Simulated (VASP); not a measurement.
All values below come from PBE GGA, VASP's PBE PAW potentials (set 64) (plane waves; VASP 6.6.1).

VASP ran on this input.

### INCAR
```
! general
SYSTEM =Ga3In5As8
PREC   =Accurate
ENCUT  =400
LREAL  =Auto   ! projection in real space or not
LASPH  =.TRUE.   ! aspherical one-centre terms

! electronic loop
EDIFF  =1E-6   ! SCF stop (eV)
NELM   =100   ! most electronic steps
ALGO   =Normal   ! blocked Davidson
LMAXMIX=4   ! l cut-off of mixed one-centre charges

! smearing
ISMEAR =1   ! Methfessel-Paxton
SIGMA  =0.1

! functional
GGA    =PE

! ions
IBRION =2   ! conjugate gradients
NSW    =60
ISIF   =3
EDIFFG =-0.02   ! ionic stop

! output
LWAVE  =.FALSE.
LCHARG =.FALSE.
```

POSCAR:
```
Ga3In5As8
1
    0.0000000000     6.0333770443     6.0146324888
    6.0146324888    -0.0000000000     6.0146324888
    6.0146324888     6.0333770443     0.0000000000
In As Ga
5 8 3
Direct
  0.9997427848   0.9997427848   0.0002572152
  0.0000000000   0.0000000000   0.5000000000
  0.9997427848   0.5002572152   0.0002572152
  0.5002572152   0.9997427848   0.4997427848
  0.5002572152   0.5002572152   0.4997427848
  0.1406281855   0.1197432792   0.1198852561
  0.1197432792   0.1406281855   0.6197432792
  0.1346417664   0.6152780956   0.1348020424
  0.1197432792   0.6198852561   0.6197432792
  0.6152780956   0.1346417664   0.1152780956
  0.6198852561   0.1197432792   0.6406281855
  0.6152780956   0.6348020424   0.1152780956
  0.6348020424   0.6152780956   0.6346417664
  0.0002142960   0.4997857040   0.5002142960
  0.4997857040   0.0002142960   0.9997857040
  0.5000000000   0.5000000000   1.0000000000
```

KPOINTS:
```
Automatic mesh
0
Gamma
4 4 4
0 0 0
```

POTCAR, in this order: In_d As Ga_d (PBE.64 set). Program: vasp_std.

Output

File OSZICAR:
```
       N       E                     dE             d eps       ncg     rms          rms(c)
DAV:   1     0.141454929404E+04    0.14145E+04   -0.53318E+04  2250   0.170E+03
DAV:   2     0.197991572471E+03   -0.12166E+04   -0.11803E+04  2356   0.499E+02
DAV:   3    -0.438888582844E+02   -0.24188E+03   -0.23060E+03  2586   0.211E+02
DAV:   4    -0.638887806367E+02   -0.20000E+02   -0.19650E+02  2760   0.582E+01
DAV:   5    -0.648046345013E+02   -0.91585E+00   -0.90957E+00  3242   0.132E+01    0.118E+01
DAV:   6    -0.631902242965E+02    0.16144E+01   -0.33929E+00  3104   0.135E+01    0.581E+00
DAV:   7    -0.630715546251E+02    0.11867E+00   -0.17529E+00  3240   0.433E+00    0.186E+00
DAV:   8    -0.630792674676E+02   -0.77128E-02   -0.30474E-01  2904   0.388E+00    0.743E-01
DAV:   9    -0.630760478888E+02    0.32196E-02   -0.29196E-02  2888   0.150E+00    0.492E-01
DAV:  10    -0.630781984807E+02   -0.21506E-02   -0.76837E-03  3440   0.458E-01    0.255E-01
DAV:  11    -0.630786785859E+02   -0.48011E-03   -0.13353E-03  2680   0.235E-01    0.268E-02
DAV:  12    -0.630786817064E+02   -0.31205E-05   -0.17583E-04  3306   0.624E-02    0.498E-02
DAV:  13    -0.630786854419E+02   -0.37355E-05   -0.34825E-05  2472   0.358E-02    0.897E-03
DAV:  14    -0.630786884537E+02   -0.30119E-05   -0.50760E-06  2298   0.148E-02    0.812E-03
DAV:  15    -0.630786894852E+02   -0.10315E-05   -0.12525E-06  1592   0.107E-02    0.104E-03
DAV:  16    -0.630786895775E+02   -0.92285E-07   -0.50730E-07  1340   0.579E-03
   1 F= -.63078690E+02 E0= -.63079084E+02  d E =-.630787E+02
       N       E                     dE             d eps       ncg     rms          rms(c)
DAV:   1    -0.630880655101E+02   -0.93760E-02   -0.23917E-01  3296   0.399E+00    0.593E-01
DAV:   2    -0.630810598220E+02    0.70057E-02   -0.23499E-02  3210   0.136E+00    0.235E-01
DAV:   3    -0.630795774799E+02    0.14823E-02   -0.46341E-03  3360   0.568E-01    0.101E-01
DAV:   4    -0.630795412527E+02    0.36227E-04   -0.41279E-04  2672   0.109E-01    0.792E-02
DAV:   5    -0.630794698721E+02    0.71381E-04   -0.59045E-05  3112   0.440E-02    0.276E-02
DAV:   6    -0.630794574276E+02    0.12444E-04   -0.15298E-05  2382   0.274E-02    0.823E-03
DAV:   7    -0.630794567260E+02    0.70163E-06   -0.13991E-06  1376   0.101E-02
   2 F= -.63079457E+02 E0= -.63079856E+02  d E =-.767148E-03
       N       E                     dE             d eps       ncg     rms          rms(c)
DAV:   1    -0.630794567150E+02    0.71257E-06   -0.82102E-07  1328   0.611E-03    0.865E-04
DAV:   2    -0.630794568123E+02   -0.97247E-07   -0.23046E-07  1334   0.353E-03
   3 F= -.63079457E+02 E0= -.63079856E+02  d E =-.767235E-03
       N       E                     dE             d eps       ncg     rms          rms(c)
DAV:   1    -0.630798330946E+02   -0.37638E-03   -0.20216E-02  2762   0.795E-01    0.121E-01
DAV:   2    -0.630796940158E+02    0.13908E-03   -0.16952E-03  2824   0.290E-01    0.443E-02
DAV:   3    -0.630796562022E+02    0.37814E-04   -0.19623E-04  3322   0.933E-02    0.224E-02
DAV:   4    -0.630796565443E+02   -0.34201E-06   -0.21622E-05  2924   0.302E-02    0.117E-02
DAV:   5    -0.630796574891E+02   -0.94480E-06   -0.18578E-06  1406   0.155E-02
   4 F= -.63079657E+02 E0= -.63080043E+02  d E =-.200677E-03
```

OUTCAR:
```
------------------------ aborting loop because EDIFF is reached ----------------------------------------
  FORCE on cell =-STRESS in cart. coord.  units (eV):
  Direction    XX          YY          ZZ          XY          YZ          ZX
  --------------------------------------------------------------------------------------
  Total       -0.0226187      0.0206057     -0.0226187      0.0000000     -0.0000000      0.0000000
  in kB       -0.0828305      0.0754590     -0.0828305      0.0000000     -0.0000000      0.0000000
  external PRESSURE =      -0.0300673 kB  Pullay stress =       0.0000000 kB
  volume of cell :      437.51
      direct lattice vectors                 reciprocal lattice vectors
     0.000000000  6.039773195  6.018226706    -0.083080951  0.082784566  0.083080951
     6.018226706 -0.000000000  6.018226706     0.083080951 -0.082784566  0.083080951
     6.018226706  6.039773195 -0.000000000     0.083080951  0.082784566 -0.083080951
 POSITION                                       TOTAL-FORCE (eV/Angst)
 -----------------------------------------------------------------------------------
      6.01823      6.03977     12.03230         0.000000      0.000000      0.003671
      9.02734      3.01989      6.01823        -0.000000      0.000000     -0.000000
      3.01327      6.03977      9.02734        -0.003671      0.000000     -0.000000
      9.02318      6.03977      9.02734         0.003671      0.000000     -0.000000
      6.01823      6.03977      6.02238         0.000000      0.000000     -0.003671
      1.44291      1.57192      1.56620         0.000021     -0.000631     -0.000021
      4.57532      4.46785      1.56620        -0.000021      0.000631     -0.000021
      4.51422      1.62357      4.51312        -0.001685     -0.008537      0.001685
      7.46114      4.46785      4.45202         0.000021      0.000631      0.000021
      1.50400      4.41620      4.51312         0.001685      0.008537      0.001685
      4.57532      7.61170      4.45202        -0.000021     -0.000631      0.000021
      4.51422      4.41620      7.52334        -0.001685      0.008537     -0.001685
      7.52223      7.66334      7.52334         0.001685     -0.008537     -0.001685
      6.01823      3.02044      3.00911         0.000000     -0.007912      0.000000
      6.01823      9.05911      3.00911         0.000000      0.007912      0.000000
      3.00911      3.01989      6.01823        -0.000000      0.000000     -0.000000
 -----------------------------------------------------------------------------------
    total drift:                                0.000009      0.000008      0.000009
  FREE ENERGIE OF THE ION-ELECTRON SYSTEM (eV)
  ---------------------------------------------------
  free  energy   TOTEN  =       -63.0796574891 eV

  energy  without entropy=      -63.0808148104  energy(sigma->0) =      -63.08004326

 reached required accuracy - stopping structural energy minimisation
```
(Selected blocks of OUTCAR.)

CONTCAR:
```
Ga3In5As8
   1.00000000000000
     0.0000000000000000    6.0397731948258437    6.0182267055206387
     6.0182267055206387   -0.0000000000000000    6.0182267055206387
     6.0182267055206387    6.0397731948258437   -0.0000000000000000
  In              As              Ga
     5     8     3
Direct
     0.9996545564898391    0.9996545564898391    0.0003454435101608
     0.0000000000000000    1.0000000000000000    0.5000000000000000
     0.9996545564898391    0.5003454435101609    0.0003454435101608
     0.5003454435101609    0.9996545564898391    0.4996545564898391
     0.5003454435101609    0.5003454435101609    0.4996545564898391
     0.1403744042960589    0.1198689009124211    0.1198877938790989
     0.1198689009124211    0.1403744042960589    0.6198689009124211
     0.1343144483168301    0.6155934372612245    0.1344986771607138
     0.1198689009124211    0.6198877938790989    0.6198689009124211
     0.6155934372612245    0.1343144483168301    0.1155934372612245
     0.6198877938790989    0.1198689009124211    0.6403744042960590
     0.6155934372612245    0.6344986771607138    0.1155934372612245
     0.6344986771607138    0.6155934372612245    0.6343144483168301
     0.0000455598494874    0.4999544401505125    0.5000455598494875
     0.4999544401505125    0.0000455598494874    0.9999544401505125
     0.5000000000000000    0.5000000000000000    0.0000000000000000
```
